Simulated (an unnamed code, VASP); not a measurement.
## ZrSi2N4: VASP beside the unnamed code

Aim: how closely do two programs agree when they are given the same cell, functional and k mesh? The cell is taken from a series of runs on this material, whose earlier steps may have relaxed, scaled, displaced or heated it; both programs get it as it stands.

Method: plane waves, with VASP 6.6.1 beside it; HSE06, in the unnamed code.

### Step 1. The structure

The cell holds 7 atoms: 1 Zr, 4 N and 2 Si. Its edges and angles: a = 3.034 Å, b = 3.034 Å, c = 37.000 Å, α = 90.0°, β = 90.0°, γ = 120.0°. Vacuum lies along c.

Coordinates:

```xyz
7
Lattice="3.0336 0.0000 0.0000 -1.5168 2.6272 0.0000 0.0000 0.0000 37.0000" Properties=species:S:1:pos:R:3
Zr    0.0000    0.0000   18.5000
N     0.0000    1.7515   19.7357
N     1.5168    0.8757   17.2643
N     1.5168    0.8757   21.9537
N     0.0000    1.7515   15.0463
Si    0.0000    1.7515   21.4787
Si    1.5168    0.8757   15.5213
```

### Step 2. The unnamed code: single point, HSE06

The unnamed code runs on its PAW soft_1 files.

With cell and atoms fixed, the geometry can't cause a difference; cores, projectors, grids and the points listed under the comparison can.

Contents of input.yaml:

```yaml
crystal:
  lattice:
    - [3.0336477114, 0.0, 0.0]
    - [-1.5168238557, 2.6272159842, 0.0]
    - [0.0, 0.0, 37.0]
  atoms:
    - { symbol: Zr, position: [0.0, 0.0, 0.5] }
    - { symbol: "N", position: [0.3333333333, 0.6666666667, 0.5333980272] }
    - { symbol: "N", position: [0.6666666667, 0.3333333333, 0.4666019728] }
    - { symbol: Si, position: [0.3333333333, 0.6666666667, 0.580504398] }
    - { symbol: Si, position: [0.6666666667, 0.3333333333, 0.419495602] }
    - { symbol: "N", position: [0.6666666667, 0.3333333333, 0.5933432467] }
    - { symbol: "N", position: [0.3333333333, 0.6666666667, 0.4066567533] }
  periodic: [true, true, false]
kpoints:
  mp_grid: { grid: [6, 6, 1] }
  band_path:
    path: [[0.0, 0.0, 0.0], [0.5, 0.0, 0.0], [0.3333333333, 0.3333333333, 0.0]]
    npoints: 1
hamiltonian:
  xc: hse06
  pseudopotentials: { kind: paw, paw: { folder: soft_1 } }
scf:
  occupations: { method: fixed }
  n_extra_bands: 6
  convergence: { dr2_threshold: 1.0e-10 }
output:
  eigenvalues: true
```

Started as:

```bash
$ dft run input.yaml --threads 8 --pin off --max-ram 17510MiB --backend cpu --events-out ev --progress --plain --runs-dir out
```

Numbers of over 12 decimals in the logs are rounded to 6 here.

Log:

```text
scf.n_extra_bands = 6 over 20 filled bands (N_el = 40.0): the run solves 26 bands
Engine: dft, x86_64-unknown-linux-gnu
Pseudopotentials: kind: paw
Pseudopotential: Zr, paw, valence charge 12, recommended cutoff 420 eV (normal), soft_1/Zr.paw
Pseudopotential: N, paw, valence charge 5, recommended cutoff 420 eV (normal), soft_1/N.paw
Pseudopotential: Si, paw, valence charge 4, recommended cutoff 420 eV (normal), soft_1/Si.paw
Functional definition: HSE06
  parameter a = 0.25
  parameter omega = 0.11/bohr
  exchange = pbe_x - a*pbe_x_sr(omega) + a*exact_x_sr(omega)
  correlation = pbe_c
davidson cushion auto → on  (no smearing: the cushion is to keep the highest requested band from converging to the state above it; pin scf.eigensolver.cushion to override)
Crystal: 7 atoms, lattice volume = 294.892 Å³
Basis set: ecut = 420 eV, 5715 PW (Γ)
Bands: 26, of which v1, the nominal top of the filled ones, is band 20 counted from 1 (19 counted from 0)
Symmetry: 12 space group operations
Space group: P-3m1 (ITA 164), of the structure as read, at distance tolerance 6.7e-5 Å
k-points: 7 of 36
Non-local potential: Zr, projectors of the file, l = 0: 3, l = 1: 2, l = 2: 2, l = 3: 1
Non-local potential: N, projectors of the file, l = 0: 2, l = 1: 2, l = 2: 1
Non-local potential: Si, projectors of the file, l = 0: 2, l = 1: 2, l = 2: 1
PAW form: soft (Blöchl's): semilocal exchange-correlation on the pseudo side does not see the compensation charge
PAW frozen core: Zr, regenerated for the run's functional, and the local potential with it (the file was generated under x = pbe(κ = 0.804, μ = 0.219515), c = pbe(β = 0.066725))
PAW frozen core: N, regenerated for the run's functional, and the local potential with it (the file was generated under x = pbe(κ = 0.804, μ = 0.219515), c = pbe(β = 0.066725))
PAW frozen core: Si, regenerated for the run's functional, and the local potential with it (the file was generated under x = pbe(κ = 0.804, μ = 0.219515), c = pbe(β = 0.066725))
PAW one-centre angular grid: Zr, 590 points (default); XC on 64 Gauss nodes
PAW one-centre angular grid: N, 110 points (default); XC on 64 Gauss nodes
PAW one-centre angular grid: Si, 110 points (default); XC on 64 Gauss nodes
Initial density: superposition of atomic densities (neutral atoms: chi_scale 0, normalization atom)
Initial wavefunctions: pseudopotential atomic-orbital guess
Functional: x = pbe(κ = 0.804, μ = 0.219515), c = pbe(β = 0.066725), warm-up for x = pbe(κ = 0.804, μ = 0.219515) + 0.25 (exact − pbe) at short range (hse, ω = 0.207870 Å⁻¹), c = pbe(β = 0.066725); HSE06 as pw.x's `hse` composes it (authors' and Libxc's form: `xc: wpbeh`)
iter 1 solved again at ethr=7.43e-2 eV; its pass at ethr=1.00e-1 eV (dr2=2.97e1 eV) is discarded
SCF iter   1: F=—  HF=-7006.979400 eV  |F-HF|=—  |Δ(HF+E_count)|=         —  Δρ=9.36e-2  dr2=2.96e1  ethr=7.43e-2  ⟨swp⟩=2.7  Hψ=1053  notcnv=0
preconditioner: auto → none  [insulator: Δε(μ)=2.390 eV  Ē_g=15.425 eV  n_scr=22 (ndim 8)  ℏωp=13.3 eV  f_vac=0.709]
SCF iter   2: F=—  HF=-7000.751507 eV  |F-HF|=—  |Δ(HF+E_count)|=    6.23e0  Δρ=6.19e-2  dr2=1.11e1  ethr=7.41e-2  ⟨swp⟩=3.9  Hψ=534  notcnv=0  defer=1
SCF iter   3: F=—  HF=-6998.760966 eV  |F-HF|=—  |Δ(HF+E_count)|=    1.99e0  Δρ=1.75e-2  dr2=1.96e0  ethr=2.77e-2  ⟨swp⟩=4.3  Hψ=484  notcnv=0  defer=5
SCF iter   4: F=—  HF=-6998.448791 eV  |F-HF|=—  |Δ(HF+E_count)|=   3.12e-1  Δρ=1.19e-2  dr2=2.09e-1  ethr=4.91e-3  ⟨swp⟩=3.6  Hψ=445  notcnv=0  defer=3
SCF iter   5: F=—  HF=-6998.474484 eV  |F-HF|=—  |Δ(HF+E_count)|=   2.57e-2  Δρ=6.05e-3  dr2=1.33e-1  ethr=5.22e-4  ⟨swp⟩=5.0  Hψ=556  notcnv=0  defer=3
SCF iter   6: F=—  HF=-6998.448260 eV  |F-HF|=—  |Δ(HF+E_count)|=   2.62e-2  Δρ=1.61e-3  dr2=1.71e-2  ethr=3.32e-4  ⟨swp⟩=3.7  Hψ=451  notcnv=0  defer=2
iter 7 solved again at ethr=1.75e-6 eV; its pass at ethr=4.28e-5 eV (dr2=7.01e-4 eV) is discarded
SCF iter   7: F=—  HF=-6998.445637 eV  |F-HF|=—  |Δ(HF+E_count)|=   2.62e-3  Δρ=4.71e-4  dr2=7.21e-4  ethr=1.75e-6  ⟨swp⟩=5.3  Hψ=1061  notcnv=0  defer=3
SCF iter   8: F=—  HF=-6998.445635 eV  |F-HF|=—  |Δ(HF+E_count)|=   2.60e-6  Δρ=3.65e-4  dr2=5.68e-4  ethr=1.75e-6  ⟨swp⟩=4.9  Hψ=566  notcnv=0  defer=1
[...]
SCF 1 stopped early in 10 iterations: F = -6998.445505 eV  dr2 = 2.79e-6
  greatest PAW one-centre occupation: 0.998 electrons in one spin orbital (limit 2), on the Zr atom at site 0 (counted from 0), in its partial waves of l = 0
Initial density: handed on by an earlier stage of this run
Initial wavefunctions: those handed on with the density
Functional: x = pbe(κ = 0.804, μ = 0.219515) + 0.25 (exact − pbe) at short range (hse, ω = 0.207870 Å⁻¹), c = pbe(β = 0.066725); HSE06 as pw.x's `hse` composes it (authors' and Libxc's form: `xc: wpbeh`)
Exchange kernel: α = 0.2500, screened, ω = 0.2079 Å⁻¹, Wigner–Seitz truncation, v(0) = 1043.0821 eV·Å³, q-mesh 6×6×1, nearest image of the exchange supercell L = 18.20 Å, pair-density grid 15×15×180, without the augmentation charges, whose exchange is taken in its separable form by FFT convolution over the k-point mesh (sized by the pseudopotential files, 18×18×250 at the most), smooth part of the exact exchange by density-matrix convolution
Frozen-core exchange: fock
[...]
preconditioner: auto → none  [insulator: Δε(μ)=2.088 eV  Ē_g=13.300 eV  n_scr=22 (ndim 8)  ℏωp=12.2 eV  f_vac=0.719]
[...]
SCF iter   5: F=—  HF=-7001.698444 eV  |F-HF|=—  |Δ(HF+E_count)|=   3.91e-4  Δρ=9.20e-5  dr2=4.98e-5  ethr=3.16e-8  ⟨swp⟩=6.3  Hψ=768  notcnv=0  defer=5
SCF iter   6: F=-7001.698430 eV  HF=-7001.698430 eV  |F-HF|=1.64e-7  |Δ(HF+E_count)|=   1.40e-5  Δρ=8.63e-6  dr2=9.69e-7  ethr=3.16e-8  ⟨swp⟩=5.0  Hψ=589  notcnv=0  defer=1
SCF 2 stopped early in 6 iterations: F = -7001.698430 eV  dr2 = 9.69e-7
  greatest PAW one-centre occupation: 1.000 electrons in one spin orbital (limit 2), on the Zr atom at site 0 (counted from 0), in its partial waves of l = 0
hybrid outer 1: dexx = +2.232e-2 eV, tail = 2.39e-5 eV
Exchange kernel: α = 0.2500, screened, ω = 0.2079 Å⁻¹, Wigner–Seitz truncation, v(0) = 1043.0821 eV·Å³, q-mesh 6×6×1, nearest image of the exchange supercell L = 18.20 Å, pair-density grid 15×15×180, without the augmentation charges, whose exchange is taken in its separable form by FFT convolution over the k-point mesh (sized by the pseudopotential files, 18×18×250 at the most), smooth part of the exact exchange by density-matrix convolution
Frozen-core exchange: fock
SCF iter   1: F=—  HF=-7001.698167 eV  |F-HF|=—  |Δ(HF+E_count)|=         —  Δρ=1.82e-5  dr2=8.92e-7  ethr=2.99e-7  ⟨swp⟩=5.7  Hψ=496  notcnv=0
preconditioner: auto → none  [insulator: Δε(μ)=1.986 eV  Ē_g=13.199 eV  n_scr=22 (ndim 8)  ℏωp=12.2 eV  f_vac=0.720]
SCF iter   2: F=—  HF=-7001.698167 eV  |F-HF|=—  |Δ(HF+E_count)|=   3.82e-8  Δρ=6.48e-6  dr2=1.50e-7  ethr=1.79e-9  ⟨swp⟩=5.9  Hψ=641  notcnv=0  defer=2
SCF iter   3: F=—  HF=-7001.698167 eV  |F-HF|=—  |Δ(HF+E_count)|=   3.00e-7  Δρ=3.18e-6  dr2=5.13e-8  ethr=2.88e-10  ⟨swp⟩=5.7  Hψ=627  notcnv=0  defer=15
iter 4 solved again at ethr=2.60e-12 eV; its pass at ethr=1.22e-10 eV (dr2=1.04e-9 eV) is discarded
SCF iter   4: F=—  HF=-7001.698167 eV  |F-HF|=—  |Δ(HF+E_count)|=   1.19e-8  Δρ=6.56e-7  dr2=1.44e-9  ethr=2.60e-12  ⟨swp⟩=4.9  Hψ=1058  notcnv=0  defer=1
SCF iter   5: F=—  HF=-7001.698167 eV  |F-HF|=—  |Δ(HF+E_count)|=   4.38e-9  Δρ=3.26e-7  dr2=1.57e-9  ethr=2.60e-12  ⟨swp⟩=6.3  Hψ=687  notcnv=0  defer=15
SCF iter   6: F=—  HF=-7001.698167 eV  |F-HF|=—  |Δ(HF+E_count)|=  3.37e-10  Δρ=1.15e-7  dr2=1.89e-10  ethr=2.60e-12  ⟨swp⟩=5.6  Hψ=567  notcnv=0  defer=4
SCF iter   7: F=-7001.698167 eV  HF=-7001.698167 eV  |F-HF|=2.91e-11  |Δ(HF+E_count)|=  4.09e-11  Δρ=3.23e-8  dr2=1.66e-11  ethr=1.00e-12  ⟨swp⟩=4.0  Hψ=427  notcnv=0
SCF 3 converged in 7 iterations: F = -7001.698167 eV  dr2 = 1.66e-11
hybrid outer 2: dexx = +3.497e-7 eV, tail = 4.53e-9 eV, Δε = 3.25e-3 eV (about 4.80e-5 eV left of the loop's levels)
NSCF: frozen V_eff on 3 k-points
hybrid SCF converged: 2 outer / 13 inner (+10 warm-up), last move |dexx| = 3.50e-7 eV, tail = 4.53e-9 eV
Stability not checked: this state was not tested for a lower state beside it, because the functional holds exact exchange (a hybrid, or Hartree-Fock), whose exchange loop this test does not read (fock_operator; see scf.lower_state_search)
Free energy (F): -7001.698167 eV
Frozen-core exchange: fock
Harris-Foulkes:  -7001.698167 eV  (|F-HF|=2.91e-11)
Internal energy: -7001.698167 eV  (E = F + TS)
E sigma→0 (E₀):  -7001.698167 eV
Fermi energy:    -7.192567 eV
--- Per-component energies (eV) ---
  E_band       = -774.398746
  E_kinetic    = 932.396628
  E_local      = -121027.545333  (includes V_loc(G=0)·N_el)
  E_nonlocal   = 247.732785
  E_hartree    = 59951.447475
  E_xc         = -412.039892
  E_vxc        = -469.830092  (∫ρ·V_xc dr)
  E_exx        = -98.984836  (= α·E_x^exact, valence–valence)
  E_paw        = -4501.952556  (= ΣΔE_a)
  E_vpaw       = -162.080988  (= ΣTr[D̂ρ^β])
  E_aug_tail   = 0.003482  (compensation charges beyond the density's cutoff)
  E_ewald      = 57907.845003
  E_core_change = -0.600922  (= ΣΔE_core)
  E_smearing   = -0.000000  (= −TS)
  E_closure    = -0.000000  (closes the sum)
  Σ components = -7001.698167   (vs F -7001.698167, Δ=-8.19e-12)
--- Band table (eV; the first three rows and the last of 7) ---
  k-point 0: bands = [... 16 lower, -9.6265, -8.5612, -7.1926, -7.1926, -3.1265, -2.4136, -2.4136, -1.7936, ... 2 higher]
  k-point 1: bands = [... 16 lower, -9.5436, -8.4477, -8.3387, -7.6213, -3.4437, -2.1060, -1.6466, -1.0076, ... 2 higher]
  k-point 2: bands = [... 16 lower, -9.6565, -8.7150, -8.1534, -7.8053, -4.6967, -1.7579, -1.1781, -0.5060, ... 2 higher]
  k-point 6: bands = [... 16 lower, -10.2603, -8.5915, -8.2660, -8.2660, -1.5552, -1.5552, -1.3040, 0.9460, ... 2 higher]
  the weakly bound empty levels are not read free of the cell's end (exact_exchange)
```

Run time: 30 s. Hardware: 8 threads of AMD EPYC 7B13 (Zen 3), shared host; peak memory 4.1 GiB.

(Part 1 of 2 ends here.)

[Lines on the potential files, build, host, timing and source positions are cut from VASP's logs without a mark.]

[Logs are printed without paths, hosts, clocks, repeated set-up lines and the standing remarks that a program may print on its own settings, such as how far it seeks lower states.]

[Hosts, paths, dates, database ids (printed as entryN), source tags and the programs' standing remarks are cut or masked in the printed files.]

[VASP runs that did not converge can be left out without a line of their own.]
